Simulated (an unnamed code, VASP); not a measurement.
# Hf2BPNF2 (Hf2NF2 MXene under honeycomb BP, AC): VASP beside the unnamed code, part 2 of 2

Aim: how closely do two programs agree when they are given the same cell, functional and k mesh? The structure shown is the start of the unnamed-code relaxation below; VASP solves that cell, so the two are compared at the walk's first step.

VASP 6.6.1 and the unnamed code.

So far: Set-up; the unnamed code: relaxation, PBE with D4.

## 3. VASP: single point, PBE with D4, start cell

Level of this step: PBE with D4, zero-moment start; plane waves and PAW (F, Hf_pv, N, P, B) (VASP).

The same cell, functional, mesh and smearing now go to VASP, with its own data sets.

Lines of VASP's logs that name or quote its potential files are left out.

The input, INCAR:

```
SYSTEM = Hf2BPNF2
PREC = Accurate
ENCUT = 520
EDIFF = 1E-06
NELM = 200
ISMEAR = -1
SIGMA = 0.05
LREAL = .FALSE.
ALGO = Normal
GGA = PE
IVDW = 13
NBANDS = 34
ISPIN = 2
MAGMOM = -0 -0 -0 -0 0 0 -0
LASPH = .TRUE.
LMAXMIX = 4
LORBIT = 11
LWAVE = .FALSE.
LCHARG = .FALSE.
ISIF = 2
LDIPOL = .TRUE.
IDIPOL = 3
DIPOL = 0.5 0.5 0.501
LVHAR = .TRUE.
GGA_COMPAT = .FALSE.
NELMDL = -8
KPAR = 2
```

The input, POSCAR:

```
Hf2BPNF2
1.0
    3.2137500000      0.0000000000      0.0000000000
   -1.6068750000      2.7831890000      0.0000000000
    0.0000000000      0.0000000000     46.2340800000
F Hf N P B
2 2 1 1 1
Direct
    0.3333333333      0.6666666667      0.4174409873
    0.6666666667      0.3333333333      0.5187532660
    0.6666666667      0.3333333333      0.4406381613
    0.3333333333      0.6666666667      0.4955560920
    0.0000000000      0.0000000000      0.4680971266
    0.3333333333      0.6666666667      0.5825590127
    0.0000000000      0.0000000000      0.5825590127
```

The input, KPOINTS:

```
Automatic mesh
0
Gamma
12 12 1
0 0 0
```

The projector-augmented-wave data sets are F, Hf_pv, N, P and B (PBE family, release 64).

Command:

```
mpirun -np 2 vasp_std
```

Numbers of over 12 decimals in the logs are rounded to 6 here.

Log:

```text
[banner, memory and clock lines left out]
running    2 mpi-ranks, on    1 nodes
 distrk:  each k-point on    1 cores,    2 groups
 distr:  one band on    1 cores,    1 groups

 POSCAR found type information on POSCAR F HfN P B
 POSCAR found :  5 types and       7 ions
 LDA part: xc-table for (Slater+PW92), standard interpolation
 POSCAR, INCAR and KPOINTS ok, starting setup
 FFT: planning ... GRIDC
 FFT: planning ... GRID_SOFT
 FFT: planning ... GRID
 WAVECAR not read
 entering main loop
       N       E                     dE             d eps       ncg     rms          rms(c)
DAV:   1     0.370206438191E+03    0.37021E+03   -0.21069E+04  3168   0.105E+03
DAV:   2    -0.139250350552E+02   -0.38413E+03   -0.36885E+03  3586   0.265E+02
DAV:   3    -0.603057836670E+02   -0.46381E+02   -0.45741E+02  3262   0.929E+01
DAV:   4    -0.616126496326E+02   -0.13069E+01   -0.12950E+01  3464   0.170E+01
DAV:   5    -0.616464341760E+02   -0.33785E-01   -0.33708E-01  3680   0.247E+00
DAV:   6    -0.616470323284E+02   -0.59815E-03   -0.59725E-03  3616   0.343E-01
DAV:   7    -0.616470503763E+02   -0.18048E-04   -0.18031E-04  3704   0.514E-02
DAV:   8    -0.616470510293E+02   -0.65296E-06   -0.65257E-06  3480   0.916E-03    0.645E+01
DAV:   9    -0.558604580178E+02    0.57866E+01   -0.24831E+01  3126   0.274E+01    0.486E+01
DAV:  10    -0.779849736363E+02   -0.22125E+02   -0.15920E+02  3796   0.369E+01    0.188E+01
DAV:  11    -0.139391655771E+03   -0.61407E+02   -0.14820E+03  4356   0.648E+01    0.453E+01
DAV:  12    -0.521102920328E+02    0.87281E+02   -0.63066E+02  3882   0.512E+01    0.152E+01
DAV:  13    -0.554993247770E+02   -0.33890E+01   -0.67593E+01  3236   0.229E+01    0.764E+00
DAV:  14    -0.560797927390E+02   -0.58047E+00   -0.51833E+00  3326   0.109E+01    0.566E+00
[...]
DAV:  47    -0.547801655823E+02   -0.37130E-05   -0.10817E-07  2062   0.381E-04    0.537E-04
DAV:  48    -0.547801683084E+02   -0.27261E-05   -0.43686E-08  2138   0.560E-04    0.325E-04
DAV:  49    -0.547801717261E+02   -0.34177E-05   -0.56241E-08  2130   0.635E-04    0.550E-04
DAV:  50    -0.547801771108E+02   -0.53847E-05   -0.75575E-08  2126   0.599E-04    0.683E-04
DAV:  51    -0.547801827223E+02   -0.56116E-05   -0.79595E-08  2080   0.760E-04    0.755E-04
DAV:  52    -0.547801849405E+02   -0.22182E-05   -0.27497E-08  2062   0.534E-04    0.638E-04
DAV:  53    -0.547801869627E+02   -0.20222E-05   -0.34632E-08  2008   0.570E-04    0.341E-04
DAV:  54    -0.547801877630E+02   -0.80028E-06   -0.28083E-08  1920   0.508E-04
   1 F= -.55988612E+02 E0= -.55978928E+02  d E =-.193666E-01  mag=    -0.0001
```

From OUTCAR (step 3):

```text
ion  position               nearest neighbor table
   1  0.333  0.667  0.417-   3 2.14   3 2.14   3 2.14
   2  0.667  0.333  0.519-   4 2.14   4 2.14   4 2.14
   3  0.667  0.333  0.441-   1 2.14   1 2.14   1 2.14   5 2.25   5 2.25   5 2.25   4 3.14   4 3.14
                             4 3.14
   4  0.333  0.667  0.496-   2 2.14   2 2.14   2 2.14   5 2.25   5 2.25   5 2.25   3 3.14   3 3.14
                             3 3.14
   5  0.000  0.000  0.468-   3 2.25   4 2.25   3 2.25   3 2.25   4 2.25   4 2.25
   6  0.333  0.667  0.583-   7 1.86   7 1.86   7 1.86
   7  0.000  0.000  0.583-   6 1.86   6 1.86   6 1.86

  LATTYP: Found a hexagonal cell.
 ALAT       =     3.2137500000
 C/A-ratio  =    14.3863337223

 Subroutine GETGRP returns: Found  6 space group operations
 (whereof  6 operations were pure point group operations)

The static configuration has the point symmetry C_3v.

 Found     19 irreducible k-points:

   k-points           NKPTS =     19   k-points in BZ     NKDIM =     19   number of bands    NBANDS=     34

   dimension x,y,z NGX =    24 NGY =   24 NGZ =  350
   dimension x,y,z NGXF=    48 NGYF=   48 NGZF=  700

   ENCUT  =  520.0 eV  38.22 Ry    6.18 a.u.   5.98  5.98 85.96*2*pi/ulx,y,z

   NELECT =      47.0000    total number of electrons

 k-points in reciprocal lattice and weights: Automatic mesh
   0.00000000  0.00000000  0.00000000       0.007
   0.08333333  0.00000000  0.00000000       0.042
   0.16666667  0.00000000  0.00000000       0.042
   0.25000000  0.00000000  0.00000000       0.042
   0.33333333 -0.00000000  0.00000000       0.042
   0.41666667  0.00000000  0.00000000       0.042
   0.50000000  0.00000000  0.00000000       0.021
   0.08333333  0.08333333  0.00000000       0.042
   0.16666667  0.08333333  0.00000000       0.083
[...]
0.33333333  0.25000000  0.00000000       0.083
   0.33333333  0.33333333  0.00000000       0.014

 dipolmoment           0.000000      0.000000      0.093671 electrons x Angstroem

 average (electrostatic) potential at core
       1 -85.1104       2 -84.7995       3 -44.7032       4 -44.7417       5 -71.5396
       6 -90.3618       7 -34.3513

 E-fermi :  -0.8196

 spin component 1
 k-point     1 :       0.0000    0.0000    0.0000
  band No.  band energies     occupation
    ...
     22      -3.6210      1.00000
     23      -1.1373      0.99826
     24      -1.0815      0.99471
     25      -1.0815      0.99471
     26      -0.9576      0.94046
     27      -0.0708      0.00000
     28       0.8136      0.00000
     29       1.0919      0.00000
     30       1.0919      0.00000
     31       1.3535      0.00000
    ...

 k-point     2 :       0.0833    0.0000    0.0000
  band No.  band energies     occupation
    ...
     22      -3.8261      1.00000
     23      -1.3826      0.99999
     24      -0.9699      0.95282
     25      -0.9068      0.85116
     26      -0.8523      0.65772
     27       0.0715      0.00000
     28       0.9562      0.00000
     29       1.1180      0.00000
     30       1.2068      0.00000
     31       1.3338      0.00000
    ...

 k-point     3 :       0.1667    0.0000    0.0000
  band No.  band energies     occupation
    ...
     20      -5.7127      1.00000
     21      -5.4305      1.00000
     22      -4.2994      1.00000
     23      -1.9990      1.00000
     24      -0.8293      0.54814
     25      -0.4215      0.00035
     26      -0.3527      0.00009
     27       0.3988      0.00000
     28       1.1194      0.00000
     29       1.3016      0.00000
    ...

 k-point     4 :       0.2500    0.0000    0.0000
  band No.  band energies     occupation
    ...
     19      -6.9113      1.00000
     20      -6.3087      1.00000
     21      -5.1973      1.00000
     22      -4.8167      1.00000
     23      -2.6286      1.00000
     24      -0.4932      0.00146
     25       0.1618      0.00000
     26       0.2923      0.00000
     27       0.6994      0.00000
     28       1.2826      0.00000
    ...

 k-point     5 :       0.3333   -0.0000    0.0000
  band No.  band energies     occupation
    ...
     19      -6.9103      1.00000
     20      -6.3582      1.00000
     21      -5.2433      1.00000
     22      -4.4837      1.00000
     23      -3.1278      1.00000
     24      -0.1161      0.00000
     25       0.5121      0.00000
     26       1.0728      0.00000
     27       1.1236      0.00000
     28       1.2070      0.00000
    ...

 k-point     6 :       0.4167    0.0000    0.0000
  band No.  band energies     occupation
    ...
     19      -6.8596      1.00000
     20      -6.3659      1.00000
     21      -5.5167      1.00000
     22      -3.7006      1.00000
     23      -3.4209      1.00000
     24      -0.1448      0.00000
     25       0.1531      0.00000
     26       0.8801      0.00000
     27       1.0198      0.00000
     28       1.6092      0.00000
    ...

  DFT-D4 for vdW energy calculation

  Edisp (eV):   -1.20842

  Total       2.93754     2.93754     0.42163    -0.00000     0.00000    -0.00000
  in kB      11.38090    11.38090     1.63350    -0.00000     0.00000    -0.00000
  external pressure =        8.13 kB  Pullay stress =        0.00 kB

  energy-cutoff  :      520.00
  volume of cell :      413.54
      direct lattice vectors                 reciprocal lattice vectors
     3.213750000  0.000000000  0.000000000     0.311162972  0.179650035  0.000000000
    -1.606875000  2.783189000  0.000000000     0.000000000  0.359300069  0.000000000
     0.000000000  0.000000000 46.234080000     0.000000000  0.000000000  0.021629067

 POSITION                                       TOTAL-FORCE (eV/Angst)
 -----------------------------------------------------------------------------------
     -0.00000      1.85546     19.30000        -0.000000      0.000000     -2.836426
      1.60688      0.92773     23.98408         0.000000      0.000000      2.173343
      1.60688      0.92773     20.37250        -0.000000      0.000000      4.597854
     -0.00000      1.85546     22.91158         0.000000     -0.000000     -3.908522
      0.00000      0.00000     21.64204        -0.000000     -0.000000      0.046557
     -0.00000      1.85546     26.93408        -0.000000     -0.000000     -0.049026
      0.00000      0.00000     26.93408        -0.000000     -0.000000     -0.023781
 -----------------------------------------------------------------------------------
    total drift:                               -0.000000     -0.000001      0.001021

  FREE ENERGIE OF THE ION-ELECTRON SYSTEM (eV)
  ---------------------------------------------------
  free  energy   TOTEN  =       -55.9886116568 eV

  energy  without entropy=      -55.9692450333  energy(sigma->0) =      -55.97892835

 vacuum level on the upper side and lower side of the slab         3.150         1.255

 total charge
# of ion       s       p       d       tot
------------------------------------------
    1        1.742   4.404   0.000   6.146
    2        1.742   4.403   0.000   6.144
    3        0.264   6.457   1.826   8.547
    4        0.259   6.460   1.802   8.522
    5        1.232   2.483   0.000   3.715
    6        0.990   1.622   0.000   2.612
    7        0.695   1.258   0.000   1.953
--------------------------------------------------
tot          6.924  27.087   3.629  37.639

 magnetization (x)
# of ion       s       p       d       tot
------------------------------------------
    1       -0.000   0.000   0.000   0.000
    2       -0.000  -0.000   0.000  -0.000
    3       -0.000  -0.000  -0.000  -0.000
    4       -0.000  -0.000  -0.000  -0.000
    5       -0.000   0.000   0.000   0.000
    6        0.000   0.000   0.000   0.000
    7       -0.000  -0.000   0.000  -0.000
--------------------------------------------------
tot         -0.000  -0.000  -0.000  -0.000

[... 4 further parts left out ...]
```

This run allows spin, but its moments start at zero, where symmetry between the spins tends to hold them. Its electron count is odd, so without a moment it is a metal by construction. Harder data sets than Hf_pv exist (the GW ones), and pressures, volumes and forces can shift noticeably with them.

## 4. Side by side

Known differences besides the potentials themselves: the unnamed code cuts the interaction across the vacuum, VASP repeats the sheet with a dipole correction (LDIPOL); the data sets hold 79 valence electrons in the unnamed code (on its default PAW (the set named soft_2) files) and 47 in VASP; the cutoff is 420 eV in the unnamed code and 520 eV in VASP. Total energies have different zeros and are not compared.

Forces (eV/Å; atoms numbered as in POSCAR):

```tsv
atom	unnamed code x, y, z	VASP x, y, z
F1	0.000, 0.000, -3.034	0.000, 0.000, -2.836
F2	0.000, 0.000, 2.375	0.000, 0.000, 2.173
Hf3	0.000, 0.000, 4.625	0.000, 0.000, 4.598
Hf4	0.000, 0.000, -3.936	0.000, 0.000, -3.909
N5	0.000, 0.000, 0.046	0.000, 0.000, 0.047
P6	0.000, 0.000, -0.051	0.000, 0.000, -0.049
B7	0.000, 0.000, -0.025	0.000, 0.000, -0.024
```

The forces differ by 62 meV/Å r.m.s., which is 4.1 % of the r.m.s. force of 1.530 eV/Å (both taken over all components). Moments aren't recorded for both runs of this pair, so they may hold unlike magnetic states. Where the cell holds vacuum, a pressure given here is an average over it and none of the material.

## 5. Further runs

Further runs change the set-up of one program: the unnamed code's method, potentials or start, or VASP's data sets, cutoff or form of LDA. The table gives that difference for each run.

```tsv
run	r.m.s. force difference (meV/Å)
as above	62
VASP with the data sets F, Hf_sv, N, P and B	39
```

## 6. Outcome

| Property | Result |
| --- | --- |
| r.m.s. force difference (single point, PBE with D4, start cell) | 4.1 % of the r.m.s. force |

**Reading.** The r.m.s. force difference is 4.1 % of the r.m.s. force (single point, PBE with D4, start cell), beyond the 3 % picked in this series as the mark of a large difference. The data sets hold unlike numbers of valence electrons (79 in the unnamed code and 47 in VASP), so part of the differences may come from the potentials. Single point, PBE with D4, start cell, VASP with the data sets F, Hf_sv, N, P and B: r.m.s. force difference goes from 62 to 39 meV/Å. How closely two codes agree says nothing of how well the functional describes the real material.

[Lines on the potential files, build, host, timing and source positions are cut from VASP's logs without a mark.]

[Logs are printed without paths, hosts, clocks, repeated set-up lines and the standing remarks that a program may print on its own settings, such as how far it seeks lower states.]

[Hosts, paths, dates, database ids (printed as entryN), source tags and the programs' standing remarks are cut or masked in the printed files.]

[VASP runs that did not converge can be left out without a line of their own.]
